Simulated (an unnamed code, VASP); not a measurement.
**HfTiTe2S2: VASP beside the unnamed code**

```
Ti Te Hf S
1.0
     3.65272    0.00000    0.00000
    -1.82636    3.16335    0.00000
     0.00000    0.00000   23.99473
Ti Te Hf S
1 2 1 2
Cartesian
  0.0000 0.0000 6.2919
  0.0000 2.1089 8.0838
  0.0000 2.1089 4.5000
  -1.8264 2.1089 13.1793
  -1.8264 4.2178 14.6347
  0.0000 3.1633 11.7238
```

Alike in both runs: task single point; functional PBE; dispersion D3(BJ); k mesh 9 × 9 × 1; occupations gaussian, width 0.05 eV; no spin polarisation.

|  | VASP | unnamed code |
| --- | --- | --- |
| version | VASP 6.6.1 | unnamed code |
| potentials or method | VASP PAW PBE potentials, release 64 (Ti_sv, Te, Hf_pv, S) | scalar-relativistic, plane waves, PAW |
| plane-wave cutoff (eV) | 520 | 420 |
| valence electrons in the cell | 46 | 82 |

```csv
,VASP,unnamed code,unnamed code less VASP
gap on the k mesh at the Fermi level (eV),none,none,-
rms of the force components (eV/Å),0.096,0.077,-0.0195
"work function, face that differs most (eV)",5.09,5.33,+0.240
```

Atom by atom the forces differ by 0.023 eV/Å (rms over components). A gap of «none» marks a metal or a gap that the smearing closes. The two sets of potentials don't hold the same shells in valence.

The runs have no spin-orbit coupling, so splittings on Hf, Te are missing.

How long it took:

- unnamed code: 28 s of wall time on 1 thread of an Arm Neoverse V2, started by `dft run input.yaml --threads 1 --pin off --max-ram 3072MiB --backend cpu --events-out ev --progress --plain --runs-dir out`.

Each run was timed once on a host shared with other jobs, which can slow it. A run may also have computed things that aren't shown. The unnamed code was a development build.
